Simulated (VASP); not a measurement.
Write the native input for VASP 6.6.1 that does the following.

```yaml
Task: single point
Functional: PBE
Potentials_or_basis: VASP PAW PBE potentials, release 64 (As, Sb, Ga_d)
Cutoff: 520 eV
k_mesh: 12 × 12 × 4
Occupations: fermi-dirac, width 0.02 eV
Spin: no spin polarisation
Dipole_correction: no
Further_INCAR_settings: ALGO = Fast; EDIFF = 1e-06; NBANDS = 26
```

The structure of Ga2SbAs lies in POSCAR:

```
Ga2SbAs
1.0
    4.3104028774      0.0000000000      0.0000000000
   -2.1552014387      3.7329183924      0.0000000000
    0.0000000000      0.0000000000      7.1088495661
As Sb Ga
1 1 2
Direct
    0.6666666667      0.3333333333     -0.0021695751
    0.3333333333      0.6666666667      0.5005893979
    0.6666666667      0.3333333333      0.6396150546
    0.3333333333      0.6666666667      0.1119651226
```

The cell was built by a generator and needn't be a form met in nature.

The cell isn't the ideal one: hydrostatic strain +3.5%.

These files were run (other wordings do the same):

INCAR

```
PREC = Accurate
ENCUT = 520
EDIFF = 1E-6
ISMEAR = -1
SIGMA = 0.02
LREAL = False
LASPH = True
NELM = 100
ALGO = Fast
ISIF = 2
LWAVE = False
LCHARG = False
GGA = PE
NBANDS = 26
```

KPOINTS

```
regular mesh
0
Gamma
  12 12 4
```

Potentials or basis: VASP PAW PBE potentials, release 64 (As, Sb, Ga_d).

Command:

```sh
$ cat potpaw_PBE.64/As/POTCAR potpaw_PBE.64/Sb/POTCAR potpaw_PBE.64/Ga_d/POTCAR > POTCAR
$ mpirun -np 1 vasp_std > vasp.out
```

It gave:

- Pressure: -2.7 GPa
- Largest force: 0.046 eV/Å
- Band gap on the k mesh: none (metal or under the smearing width)

Wall time 110 s on 1 thread of Intel(R) Xeon(R) Platinum 8488C (Sapphire Rapids) (shared host), peak memory 0.37 GiB.
